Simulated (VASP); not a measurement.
All values below come from PBEsol GGA, VASP's PBE PAW potentials (set 64) (plane waves; VASP).

VASP input:

### KPOINTS
```
Automatic
0
Gamma
  8 8 8
```

POSCAR:
```
MgSe
1.0
  0.0000000000   2.7241458014   2.7241458014
  2.7241458014   0.0000000000   2.7241458014
  2.7241458014   2.7241458014   0.0000000000
Mg Se
1 1
Direct
  0.0000000000   0.0000000000   0.0000000000
  0.5000000000   0.5000000000   0.5000000000
```

**INCAR**
```
NELM=100   ! most electronic steps
GGA=PS
LWAVE=.False.
LMAXMIX=4
ALGO=Normal
EDIFF=1E-7   ! SCF stop (eV)
ISMEAR=0   ! Gaussian
LREAL=.False.
SIGMA=0.05   ! width (eV)
ISIF=2   ! forces and stress, cell fixed
LASPH=.True.
ENCUT=520
SYSTEM=MgSe
PREC=Accurate
LCHARG=.False.
```

POTCAR, in this order: Mg Se (PBE.64 set). Program: vasp_std.

What VASP printed:

File OSZICAR:
```
       N       E                     dE             d eps       ncg     rms          rms(c)
DAV:   1     0.242627513136E+02    0.24263E+02   -0.36343E+03   472   0.805E+02
DAV:   2    -0.745658732773E+01   -0.31719E+02   -0.29685E+02   624   0.101E+02
DAV:   3    -0.840303279721E+01   -0.94645E+00   -0.94645E+00   536   0.251E+01
DAV:   4    -0.840609360643E+01   -0.30608E-02   -0.30608E-02   736   0.169E+00
DAV:   5    -0.840609532632E+01   -0.17199E-05   -0.17199E-05   568   0.353E-02    0.292E+00
DAV:   6    -0.815432865153E+01    0.25177E+00   -0.51660E-01   512   0.332E+00    0.184E+00
DAV:   7    -0.810833819136E+01    0.45990E-01   -0.21091E-01   592   0.223E+00    0.877E-01
DAV:   8    -0.810603906947E+01    0.22991E-02   -0.71622E-03   552   0.591E-01    0.191E-01
DAV:   9    -0.810600549281E+01    0.33577E-04   -0.11200E-04   592   0.784E-02    0.118E-01
DAV:  10    -0.810600300193E+01    0.24909E-05   -0.10181E-04   568   0.514E-02    0.211E-02
DAV:  11    -0.810600135734E+01    0.16446E-05   -0.70902E-06   552   0.147E-02    0.617E-03
DAV:  12    -0.810600138381E+01   -0.26475E-07   -0.35383E-07   656   0.391E-03
   1 F= -.81060014E+01 E0= -.81060014E+01  d E =-.358670E-12
```

### OUTCAR
```
------------------------ aborting loop because EDIFF is reached ----------------------------------------
  FORCE on cell =-STRESS in cart. coord.  units (eV):
  Direction    XX          YY          ZZ          XY          YZ          ZX
  --------------------------------------------------------------------------------------
  Total        0.0000515      0.0000515      0.0000515      0.0000000      0.0000000      0.0000000
  in kB        0.0020404      0.0020404      0.0020404      0.0000000      0.0000000      0.0000000
  external PRESSURE =       0.0020404 kB  Pullay stress =       0.0000000 kB
  volume of cell :       40.43
      direct lattice vectors                 reciprocal lattice vectors
     0.000000000  2.724145801  2.724145801    -0.183543774  0.183543774  0.183543774
     2.724145801  0.000000000  2.724145801     0.183543774 -0.183543774  0.183543774
     2.724145801  2.724145801  0.000000000     0.183543774  0.183543774 -0.183543774
 POSITION                                       TOTAL-FORCE (eV/Angst)
 -----------------------------------------------------------------------------------
      0.00000      0.00000      0.00000        -0.000000      0.000000      0.000000
      2.72415      2.72415      2.72415         0.000000     -0.000000      0.000000
 -----------------------------------------------------------------------------------
    total drift:                               -0.000000     -0.000000      0.000000
  FREE ENERGIE OF THE ION-ELECTRON SYSTEM (eV)
  ---------------------------------------------------
  free  energy   TOTEN  =        -8.1060013838 eV

  energy  without entropy=       -8.1060013838  energy(sigma->0) =       -8.10600138
```
(Selected blocks of OUTCAR.)

**OUTCAR**
```
 val. band max:        3.1563978047   @ k =   0.0000   0.0000   0.0000

 cond. band min:       4.9207122675   @ k =   0.5000   0.5000   0.0000


 Fermi energy:         3.3797168359

 k-point     1 :       0.0000    0.0000    0.0000
  band No.  band energies     occupation
      1      -9.8233      2.00000
      2       3.1564      2.00000
      3       3.1564      2.00000
      4       3.1564      2.00000
      5       5.6666      0.00000
      6      10.4883      0.00000
      7      10.4883      0.00000
      8      10.4883      0.00000

 k-point     2 :       0.1250    0.0000    0.0000
  band No.  band energies     occupation
      1      -9.6894      2.00000
      2       1.9146      2.00000
      3       3.0535      2.00000
      4       3.0535      2.00000
      5       6.6437      0.00000
      6      10.1651      0.00000
      7      10.7188      0.00000
      8      10.7188      0.00000

 k-point     3 :       0.2500    0.0000    0.0000
  band No.  band energies     occupation
      1      -9.3301      2.00000
      2       0.1029      2.00000
      3       2.8313      2.00000
      4       2.8313      2.00000
      5       7.1812      0.00000
      6      10.1713      0.00000
      7      10.1713      0.00000
      8      10.8657      0.00000

 k-point     4 :       0.3750    0.0000    0.0000
  band No.  band energies     occupation
      1      -8.8997      2.00000
      2      -1.3007      2.00000
      3       2.6378      2.00000
      4       2.6378      2.00000
      5       6.9806      0.00000
      6       9.4553      0.00000
      7       9.4553      0.00000
      8      11.8470      0.00000

 k-point     5 :       0.5000    0.0000    0.0000
  band No.  band energies     occupation
      1      -8.6906      2.00000
      2      -1.8466      2.00000
      3       2.5643      2.00000
      4       2.5643      2.00000
      5       6.8641      0.00000
      6       9.1999      0.00000
      7       9.1999      0.00000
...
```

The compound is MgSe in the rock salt structure. It was relaxed first.
